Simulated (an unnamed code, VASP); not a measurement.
**H146C36O37: VASP beside the unnamed code**

One calculation is typed for both programs; each brings its own data sets. How far apart do they land? The cell is taken from a series of runs on this material, whose earlier steps may have relaxed, scaled, displaced or heated it; both programs get it as it stands.

Main program and level: unnamed code; plane waves, with VASP 6.6.1 beside it; LDA.

### 1. The structure

The cell holds 219 atoms: 36 C, 37 O and 146 H. Its edges and angles: a = 13.928 Å, b = 13.928 Å, c = 13.928 Å, α = 90.0°, β = 90.0°, γ = 90.0°.

### 2. The unnamed code: single point, LDA

The unnamed code runs on its default PAW (the set named soft_2) files.

A single point takes one fixed geometry, so differences don't come from the geometry; what else differs is listed under the comparison.

Contents of input.yaml:

```yaml
crystal:
  lattice:
    - [13.92803, 0.0, 0.0]
    - [0.0, 13.92803, 0.0]
    - [0.0, 0.0, 13.92803]
  atoms:
    - { symbol: C, position: [0.87988, 0.3239, 0.91527] }
    - { symbol: C, position: [0.94519, 0.26088, 0.96461] }
    - { symbol: O, position: [0.89584, 0.16753, 0.97246] }
    - { symbol: C, position: [0.94965, 0.10542, 0.03072] }
    - { symbol: C, position: [0.03716, 0.07005, 0.98371] }
    - { symbol: H, position: [0.82521, 0.35748, 0.96448] }
    - { symbol: H, position: [0.84296, 0.28775, 0.85889] }
    - { symbol: H, position: [0.92165, 0.38386, 0.88659] }
    - { symbol: H, position: [0.00665, 0.24602, 0.91516] }
    - { symbol: H, position: [0.98029, 0.29009, 0.02996] }
    - { symbol: H, position: [0.98442, 0.14854, 0.08651] }
    - { symbol: H, position: [0.90471, 0.0486, 0.05904] }
    - { symbol: H, position: [0.09181, 0.12034, 0.99359] }
    - { symbol: H, position: [0.06716, 0.0018, 0.00917] }
    - { symbol: H, position: [0.02639, 0.0564, 0.9127] }
    - { symbol: C, position: [0.28633, 0.19219, 0.1444] }
    - { symbol: C, position: [0.24381, 0.10124, 0.18441] }
    - { symbol: O, position: [0.14804, 0.1101, 0.21712] }
    - { symbol: C, position: [0.14608, 0.17594, 0.29443] }
    - { symbol: C, position: [0.07608, 0.13235, 0.3623] }
    - { symbol: H, position: [0.34003, 0.16674, 0.09283] }
    - { symbol: H, position: [0.32672, 0.23603, 0.19194] }
    - { symbol: H, position: [0.23507, 0.23307, 0.1053] }
    - { symbol: H, position: [0.24506, 0.0447, 0.13052] }
    - { symbol: H, position: [0.29227, 0.07295, 0.24101] }
    - { symbol: H, position: [0.21289, 0.18029, 0.32826] }
    - { symbol: H, position: [0.1108, 0.24351, 0.27482] }
    - { symbol: H, position: [0.06815, 0.17553, 0.42397] }
    - { symbol: H, position: [0.01011, 0.12606, 0.32315] }
    - { symbol: H, position: [0.09787, 0.05859, 0.38071] }
[... 183 atom lines left out ...]
    - { symbol: O, position: [0.39044, 0.36974, 0.79077] }
    - { symbol: H, position: [0.37506, 0.38217, 0.85978] }
    - { symbol: H, position: [0.40893, 0.30086, 0.7824] }
    - { symbol: O, position: [0.57064, 0.48636, 0.90791] }
    - { symbol: H, position: [0.59461, 0.45923, 0.96992] }
    - { symbol: H, position: [0.51861, 0.44428, 0.8819] }
kpoints:
  mp_grid: { grid: [1, 1, 1] }
hamiltonian:
  xc: lda
scf:
  occupations: { method: gaussian, width: 0.05 }
output:
  forces: true
  stress: true
  populations: true
  dos:
    method: { smearing: { sigma: 0.15 } }
    de: 0.1
    projected: { site_lists: { C: [C], H: [H], O: [O] } }
  eigenvalues: true
  write_density: true
  write_potential: true
  volumetric_format: npy
```

Command:

```console
$ dft run input.yaml --threads 8 --pin off --max-ram 15872MiB --backend cpu --events-out ev --progress --plain --runs-dir out
```

Numbers of over 12 decimals in the logs are rounded to 6 here.

What it wrote:

```text
Engine: dft, x86_64-unknown-linux-gnu
Pseudopotentials: kind: paw
Pseudopotential: C, paw, valence charge 4, recommended cutoff 420 eV (normal), C.paw
Pseudopotential: O, paw, valence charge 6, recommended cutoff 420 eV (normal), O.paw
Pseudopotential: H, paw, valence charge 1, recommended cutoff 420 eV (normal), H.paw
Functional definition: SPW92
  exchange = slater_x
  correlation = pw_c
Crystal: 219 atoms, lattice volume = 2701.899 Å³
Basis set: ecut = 420 eV, 52635 PW (Γ)
Bands: 475, of which v1, the nominal top of the filled ones, is band 256 counted from 1 (255 counted from 0)
Symmetry: 1 space group operations
Space group: P1 (ITA 1), of the structure as read, at distance tolerance 1.4e-4 Å
k-points: 1
Non-local potential: C, projectors of the file, l = 0: 2, l = 1: 2, l = 2: 1
Non-local potential: O, projectors of the file, l = 0: 2, l = 1: 2, l = 2: 1
Non-local potential: H, projectors of the file, l = 0: 2, l = 1: 1
PAW form: soft (Blöchl's): semilocal exchange-correlation on the pseudo side does not see the compensation charge
PAW frozen core: C, regenerated for the run's functional, and the local potential with it (the file was generated under x = pbe(κ = 0.804, μ = 0.219515), c = pbe(β = 0.066725))
PAW frozen core: O, regenerated for the run's functional, and the local potential with it (the file was generated under x = pbe(κ = 0.804, μ = 0.219515), c = pbe(β = 0.066725))
PAW one-centre angular grid: C, 110 points (default); XC on 64 Gauss nodes
PAW one-centre angular grid: O, 110 points (default); XC on 64 Gauss nodes
PAW one-centre angular grid: H, 110 points (default); XC on 64 Gauss nodes
Initial density: superposition of atomic densities (neutral atoms: chi_scale 0, normalization atom), corrected by the library's trained network
Initial wavefunctions: pseudopotential atomic-orbital guess
Functional: x = slater, c = lda
SCF iter   1: F=—  HF=-31574.335308 eV  |F-HF|=—  |Δ(HF+E_count)|=         —  Δρ=8.32e-3  dr2=1.64e0  ethr=1.77e-3  ⟨swp⟩=6.0  Hψ=2229  notcnv=0  defer=87
preconditioner: auto → Resta (q_TF=auto, 2.068 Å⁻¹)  ε∞=2.1  [insulator: Δε(μ)=3.810 eV  Ē_g=15.256 eV  σ=0.050 eV  W_gap=1.00  n_scr=436 (ndim 8)  ℏωp=15.9 eV  f_vac=0.354  D(μ)=0.00/eV (n_scr^D=0)  ε∞_Penn≈2.1]
SCF iter   2: F=—  HF=-31573.880110 eV  |F-HF|=—  |Δ(HF+E_count)|=   4.55e-1  Δρ=3.52e-3  dr2=2.76e-1  ethr=3.20e-4  ⟨swp⟩=2.0  Hψ=694  notcnv=0  defer=214
SCF iter   3: F=—  HF=-31573.830142 eV  |F-HF|=—  |Δ(HF+E_count)|=   5.00e-2  Δρ=1.37e-3  dr2=5.97e-2  ethr=5.39e-5  ⟨swp⟩=2.0  Hψ=520  notcnv=0  defer=214
SCF iter   4: F=—  HF=-31573.826605 eV  |F-HF|=—  |Δ(HF+E_count)|=   3.54e-3  Δρ=5.45e-4  dr2=9.30e-3  ethr=1.17e-5  ⟨swp⟩=2.0  Hψ=800  notcnv=0  defer=214
SCF iter   5: F=—  HF=-31573.827912 eV  |F-HF|=—  |Δ(HF+E_count)|=   1.31e-3  Δρ=1.85e-4  dr2=1.37e-3  ethr=1.82e-6  ⟨swp⟩=2.0  Hψ=516  notcnv=0  defer=214
SCF iter   6: F=—  HF=-31573.829042 eV  |F-HF|=—  |Δ(HF+E_count)|=   1.13e-3  Δρ=1.29e-4  dr2=3.57e-4  ethr=2.68e-7  ⟨swp⟩=2.0  Hψ=515  notcnv=0  defer=214
SCF iter   7: F=—  HF=-31573.829069 eV  |F-HF|=—  |Δ(HF+E_count)|=   2.70e-5  Δρ=2.66e-5  dr2=2.27e-5  ethr=6.98e-8  ⟨swp⟩=2.0  Hψ=515  notcnv=0  defer=214
SCF iter   8: F=—  HF=-31573.831369 eV  |F-HF|=—  |Δ(HF+E_count)|=   2.30e-3  Δρ=1.02e-5  dr2=3.07e-6  ethr=4.44e-9  ⟨swp⟩=2.0  Hψ=721  notcnv=0  defer=214
SCF iter   9: F=—  HF=-31573.831375 eV  |F-HF|=—  |Δ(HF+E_count)|=   5.61e-6  Δρ=5.95e-6  dr2=8.85e-7  ethr=5.99e-10  ⟨swp⟩=3.0  Hψ=517  notcnv=0  defer=214
SCF iter  10: F=-31573.831376 eV  HF=-31573.831376 eV  |F-HF|=3.00e-7  |Δ(HF+E_count)|=   9.88e-7  Δρ=1.17e-6  dr2=6.26e-8  ethr=1.95e-11  ⟨swp⟩=21.0  Hψ=4479  notcnv=0
SCF 1 converged in 10 iterations: F = -31573.831376 eV  dr2 = 6.26e-8
  greatest PAW one-centre occupation: 0.859 electrons in one spin orbital (limit 2), on the O atom at site 62 (counted from 0), in its partial waves of l = 0
[...]
--- Löwdin populations: 219 sites ---
  site symbol       q [e]
     0      C      4.4676
     1      C      4.0665
     2      O      6.3434
     3      C      4.0773
     4      C      4.5391
     5      H      0.8051
     6      H      0.8037
     7      H      0.7957
     8      H      0.8485
     9      H      0.8355
    10      H      0.8288
    11      H      0.7917
    12      H      0.7952
    13      H      0.7896
    14      H      0.7973
    15      C      4.5350
    16      C      4.0789
    17      O      6.3385
    18      C      4.0750
    19      C      4.5089
    20      H      0.7952
    21      H      0.7865
    22      H      0.7933
    23      H      0.7971
[...]
211      H      0.5887
   212      H      0.6112
   213      O      6.6689
   214      H      0.5896
   215      H      0.5784
   216      O      6.7062
   217      H      0.5911
   218      H      0.6058
  spilling = 0.012200 (of n_electrons = 512.000000)
```

Wall time 54 s (8 threads of AMD EPYC 7R43 (Zen 3), shared host); peak memory 3.4 GiB.

In the SCF lines HF is the Harris–Foulkes energy and dr2 the Hartree energy of the density residual, in eV; the loop may stop once dr2 is under the threshold and the program's other checks hold. Hψ counts applications of the Hamiltonian.

### 3. VASP: single point, LDA

The same cell, functional (in two slightly different forms), mesh and smearing now go to VASP, with its own data sets.

Lines of VASP's logs that name or quote its potential files are left out.

Contents of INCAR:

```
SYSTEM = H146C36O37
PREC = Accurate
ENCUT = 600
EDIFF = 1E-06
NELM = 120
ISMEAR = 0
SIGMA = 0.05
LREAL = Auto
ALGO = Normal
GGA = PW92
NBANDS = 409
LORBIT = 11
LWAVE = .FALSE.
LCHARG = .FALSE.
ISIF = 2
LASPH = .TRUE.
GGA_COMPAT = .FALSE.
EFERMI = MIDGAP
```

Contents of POSCAR:

```
H146C36O37
1.0
   13.9280300000      0.0000000000      0.0000000000
    0.0000000000     13.9280300000      0.0000000000
    0.0000000000      0.0000000000     13.9280300000
C O H
36 37 146
Direct
    0.8798800000      0.3239000000      0.9152700000
    0.9451900000      0.2608800000      0.9646100000
    0.9496500000      0.1054200000      0.0307200000
    0.0371600000      0.0700500000      0.9837100000
    0.2863300000      0.1921900000      0.1444000000
    0.2438100000      0.1012400000      0.1844100000
    0.1460800000      0.1759400000      0.2944300000
    0.0760800000      0.1323500000      0.3623000000
    0.0119100000      0.6929600000      0.0515000000
    0.9113000000      0.6559100000      0.0656900000
    0.8632600000      0.7389200000      0.2034900000
    0.7539600000      0.7494900000      0.1836300000
    0.6507800000      0.1760900000      0.1258000000
    0.5686500000      0.1033100000      0.1298600000
    0.5094800000      0.9753000000      0.2172400000
    0.5388200000      0.8757800000      0.2357300000
    0.5629700000      0.7743700000      0.8980700000
    0.4682700000      0.7568600000      0.8490400000
    0.3113500000      0.8123800000      0.8331000000
    0.2452600000      0.8775300000      0.8806500000
    0.1752400000      0.6418200000      0.5898100000
    0.1234900000      0.6577500000      0.4917900000
    0.0973900000      0.6138800000      0.3302700000
    0.0313800000      0.5331200000      0.3271500000
    0.7877300000      0.0244000000      0.7863900000
    0.8949600000      0.0401100000      0.7656800000
    0.9835600000      0.0746100000      0.6258600000
    0.0764000000      0.0368900000      0.6681600000
    0.1269000000      0.4519800000      0.0349700000
    0.2070400000      0.5270000000      0.0118900000
[... 183 atom lines left out ...]
    0.6797300000      0.5850400000      0.1533900000
    0.7927600000      0.5560700000      0.1419600000
    0.3750600000      0.3821700000      0.8597800000
    0.4089300000      0.3008600000      0.7824000000
    0.5946100000      0.4592300000      0.9699200000
    0.5186100000      0.4442800000      0.8819000000
```

Contents of KPOINTS:

```
Automatic mesh
0
Gamma
1 1 1
0 0 0
```

The projector-augmented-wave data sets are C, O and H (LDA family, release 64).

Command:

```console
$ export OMP_NUM_THREADS=3
$ mpirun -np 1 vasp_gam
```

What it wrote:

```text
[banner, memory and clock lines left out]
running    1 mpi-ranks, on    1 nodes
[...]
Offloading initialized ...    1 GPUs detected
[...]
|                                                                             |
|               ----> ADVICE to this user running VASP <----                  |
|                                                                             |
|     You enforced a specific xc type in the INCAR file but a different       |
|     [... a line on the potential file left out ...]
|     I HOPE YOU KNOW WHAT YOU ARE DOING!                                     |
|                                                                             |

 LDA part: xc-table for (Slater(with rela. corr.)+PW92), standard interpolation
 POSCAR, INCAR and KPOINTS ok, starting setup
[...]
entering main loop
       N       E                     dE             d eps       ncg     rms          rms(c)
DAV:   1     0.397671274156E+04    0.39767E+04   -0.26913E+05   834   0.124E+03
DAV:   2    -0.732038666232E+03   -0.47088E+04   -0.44455E+04  1036   0.279E+02
DAV:   3    -0.129883395964E+04   -0.56680E+03   -0.56206E+03  1028   0.990E+01
DAV:   4    -0.131293533267E+04   -0.14101E+02   -0.14048E+02  1044   0.177E+01
[...]
DAV:  19    -0.117996148741E+04   -0.63685E-05   -0.99756E-06  1004   0.693E-03    0.420E-03
DAV:  20    -0.117996148913E+04   -0.17197E-05   -0.21784E-06   812   0.387E-03    0.189E-03
DAV:  21    -0.117996148949E+04   -0.35693E-06   -0.13791E-06   828   0.245E-03
   1 F= -.11799615E+04 E0= -.11799615E+04  d E =0.000000E+00
```

Parts of OUTCAR (step 3):

```text
  FREE ENERGIE OF THE ION-ELECTRON SYSTEM (eV)
  ---------------------------------------------------
  free  energy   TOTEN  =     -1179.9614894872 eV

  energy  without entropy=    -1179.9614894872  energy(sigma->0) =    -1179.96148949
```

The run ends at a pressure of -1.08 GPa, with forces up to 4.8 eV/Å.

### 4. Differences

Known differences besides the potentials themselves: the two LDA forms differ slightly; the cutoff is 420 eV in the unnamed code and 600 eV in VASP (PREC = Accurate, projectors in real space); VASP's log shows a relativistic correction to its local exchange, the unnamed code's none. Total energies have different zeros and are not compared.

Compared:

| quantity | unnamed code | VASP | difference |
| --- | --- | --- | --- |
| pressure (GPa) | -1.13 | -1.08 | -0.05 |
| gap on the k mesh (eV) | 3.394 | 3.384 | +0.009 |

Forces on 9 of the 219 atoms, those with the largest forces and the largest differences (eV/Å; atoms numbered as in POSCAR):

| atom | unnamed code x, y, z | VASP x, y, z |
| --- | --- | --- |
| C11 | -3.021, 1.211, 0.044 | -3.056, 1.362, 0.156 |
| C18 | 0.343, -0.726, 2.975 | 0.481, -0.839, 2.906 |
| C19 | 2.748, 1.901, 0.875 | 2.630, 1.885, 0.817 |
| C23 | -1.744, -0.451, 1.649 | -1.805, -0.420, 1.476 |
| C25 | 0.806, 2.017, 2.580 | 0.800, 2.014, 2.579 |
| C31 | 4.184, -2.048, 1.240 | 4.187, -1.913, 1.230 |
| C34 | 1.499, 3.207, -2.331 | 1.594, 3.139, -2.273 |
| C35 | -1.147, -3.724, 0.807 | -1.201, -3.625, 0.854 |
| H83 | -0.509, -0.380, -3.410 | -0.510, -0.384, -3.419 |

The forces differ by 56 meV/Å r.m.s., which is 6.7 % of the r.m.s. force of 0.831 eV/Å (both taken over all components). A gap on the mesh is an upper bound, since the band edges may lie between its points.

### 5. Summary of results

```yaml
r_m_s_force_difference_single_point_lda: 6.7 % of the r.m.s. force
```

**Reading.** The r.m.s. force difference is 6.7 % of the r.m.s. force (single point, LDA), beyond the 3 % picked in this series as the mark of a large difference. What causes the difference of the single point, LDA pair stays open here. Such differences can come from data sets, numerical settings and the points named under the comparisons, not from the functional's error against experiment.

[Lines on the potential files, build, host, timing and source positions are cut from VASP's logs without a mark.]

[Logs are printed without paths, hosts, clocks, repeated set-up lines and the standing remarks that a program may print on its own settings, such as how far it seeks lower states.]

[Hosts, paths, dates, database ids (printed as entryN), source tags and the programs' standing remarks are cut or masked in the printed files.]

[VASP runs that did not converge can be left out without a line of their own.]
